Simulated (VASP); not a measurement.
Computed with PBE GGA, VASP's PBE PAW potentials (set 64) (plane waves; VASP 6.6.1).

Input for VASP

### POSCAR
```
Co
1
    2.4908202960     0.0000000000    -0.0000000000
   -1.2454101480     2.1571137045    -0.0000000000
    0.0000000000    -0.0000000000     4.0252391080
Co
2
Direct
  0.6666670000   0.3333330000   0.2500276246
  0.3333330000   0.6666670000   0.7499723754
```

KPOINTS:
```
Automatic mesh
0
gamma
18 18 10
0 0 0
```

INCAR:
```
SYSTEM = Co
PREC = Accurate; ENCUT = 400; LREAL = .False.
LASPH = .True.
EDIFF = 1E-6; NELM = 100; ALGO = Normal
LMAXMIX = 4
ISMEAR = 0; SIGMA = 0.05
GGA = PE
ISPIN = 2
ISIF = 2
LWAVE = .False.; LCHARG = .False.; LORBIT = 11
```

POTCAR, in this order: Co (PBE.64 set). Program: vasp_std. The INCAR's line for the spin-polarised start is left out here.

Output of the run:

OUTCAR:
```
 ion  position               nearest neighbor table
   1  0.667  0.333  0.250-   2 2.47   2 2.47   2 2.47   2 2.47   2 2.47   2 2.47
   2  0.333  0.667  0.750-   1 2.47   1 2.47   1 2.47   1 2.47   1 2.47   1 2.47
  LATTYP: Found a hexagonal cell.
 ALAT       =     2.4908202960
 C/A-ratio  =     1.6160295122
 Subroutine PRICEL returns:
 Original cell was already a primitive cell.
 Subroutine GETGRP returns: Found 12 space group operations
The static configuration has the point symmetry D_3d.
The dynamic configuration has the point symmetry D_3d.
The overall configuration has the point symmetry D_3d.
 Subroutine INISYM returns: Found 12 space group operations
 Subroutine IBZKPT returns following result:
 Found    330 irreducible k-points:

 Following reciprocal coordinates:
            Coordinates               Weight
  0.000000  0.000000  0.000000      1.000000
  0.055556  0.000000  0.000000      6.000000
  0.111111  0.000000  0.000000      6.000000
  0.166667 -0.000000  0.000000      6.000000
  0.222222 -0.000000  0.000000      6.000000
  0.277778  0.000000  0.000000      6.000000
  0.333333  0.000000  0.000000      6.000000
  0.388889  0.000000  0.000000      6.000000
  0.444444 -0.000000  0.000000      6.000000
  0.500000 -0.000000  0.000000      3.000000
  0.055556  0.055556  0.000000      6.000000
  0.111111  0.055556  0.000000     12.000000
  0.166667  0.055556  0.000000     12.000000
  0.222222  0.055556  0.000000     12.000000
  0.277778  0.055556  0.000000     12.000000
  0.333333  0.055556  0.000000     12.000000
  0.388889  0.055556  0.000000     12.000000
  0.444444  0.055556  0.000000     12.000000
  0.111111  0.111111  0.000000      6.000000
  0.166667  0.111111  0.000000     12.000000
  0.222222  0.111111  0.000000     12.000000
  0.277778  0.111111  0.000000     12.000000
...
```

OSZICAR:
```
       N       E                     dE             d eps       ncg     rms          rms(c)
DAV:   1     0.693580912031E+02    0.69358E+02   -0.70300E+03 20288   0.131E+03
DAV:   2    -0.143538623256E+02   -0.83712E+02   -0.77545E+02 19863   0.238E+02
DAV:   3    -0.161671044881E+02   -0.18132E+01   -0.17659E+01 24035   0.485E+01
DAV:   4    -0.161966395873E+02   -0.29535E-01   -0.29529E-01 28421   0.473E+00
DAV:   5    -0.161968807930E+02   -0.24121E-03   -0.24120E-03 24673   0.399E-01    0.148E+01
DAV:   6    -0.145046670485E+02    0.16922E+01   -0.13666E+01 21284   0.752E+01    0.742E+00
DAV:   7    -0.141066665203E+02    0.39800E+00   -0.18954E+00 22068   0.270E+01    0.383E+00
DAV:   8    -0.140900256096E+02    0.16641E-01   -0.22123E-02 27101   0.166E+00    0.188E+00
DAV:   9    -0.140747467614E+02    0.15279E-01   -0.46926E-03 29840   0.122E+00    0.625E-01
DAV:  10    -0.140743777295E+02    0.36903E-03   -0.36674E-03 26996   0.876E-01    0.219E-01
DAV:  11    -0.140747882187E+02   -0.41049E-03   -0.42799E-04 27663   0.310E-01    0.257E-02
DAV:  12    -0.140747844101E+02    0.38086E-05   -0.95298E-06 23148   0.312E-02    0.140E-02
DAV:  13    -0.140747840930E+02    0.31709E-06   -0.15452E-06 14853   0.192E-02
   1 F= -.14074784E+02 E0= -.14073834E+02  d E =-.190067E-02  mag=     3.1896
```

### OUTCAR
```
------------------------ aborting loop because EDIFF is reached ----------------------------------------
  FORCE on cell =-STRESS in cart. coord.  units (eV):
  Direction    XX          YY          ZZ          XY          YZ          ZX
  --------------------------------------------------------------------------------------
  Total       -0.0910779     -0.0910779     -0.0522928     -0.0000000      0.0000000      0.0000000
  in kB       -6.7470894     -6.7470898     -3.8738730     -0.0000000      0.0000000      0.0000000
  external PRESSURE =      -5.7893507 kB  Pullay stress =       0.0000000 kB
  volume of cell :       21.63
      direct lattice vectors                 reciprocal lattice vectors
     2.490820296  0.000000000  0.000000000     0.401474166  0.231791212  0.000000000
    -1.245410148  2.157113704  0.000000000     0.000000000  0.463582424  0.000000000
     0.000000000  0.000000000  4.025239108     0.000000000  0.000000000  0.248432447
 POSITION                                       TOTAL-FORCE (eV/Angst)
 -----------------------------------------------------------------------------------
      1.24541      0.71904      1.00642        -0.000000      0.000000     -0.001413
     -0.00000      1.43808      3.01882         0.000000      0.000000      0.001413
 -----------------------------------------------------------------------------------
    total drift:                                0.000000      0.000000      0.000000
  FREE ENERGIE OF THE ION-ELECTRON SYSTEM (eV)
  ---------------------------------------------------
  free  energy   TOTEN  =       -14.0747840930 eV

  energy  without entropy=      -14.0728834208  energy(sigma->0) =      -14.07383376

 total charge

# of ion       s       p       d       tot
------------------------------------------
    1        0.490   0.524   7.262   8.276
    2        0.490   0.524   7.262   8.276
--------------------------------------------------
tot          0.981   1.048  14.524  16.553

 magnetization (x)

# of ion       s       p       d       tot
------------------------------------------
    1       -0.015  -0.057   1.687   1.615
    2       -0.015  -0.057   1.687   1.615
--------------------------------------------------
tot         -0.031  -0.113   3.375   3.231
```
(Selected blocks of OUTCAR.)

The run has a spin-polarised start.

The structure comes from a computed database's Co entry (P-3m1); how it stands against other phases isn't given here. It was relaxed first. The relaxed cell is hcp (P6_3/mmc) but for a tiny shift of the atoms along c, so VASP finds only the 12 operations of P-3m1.
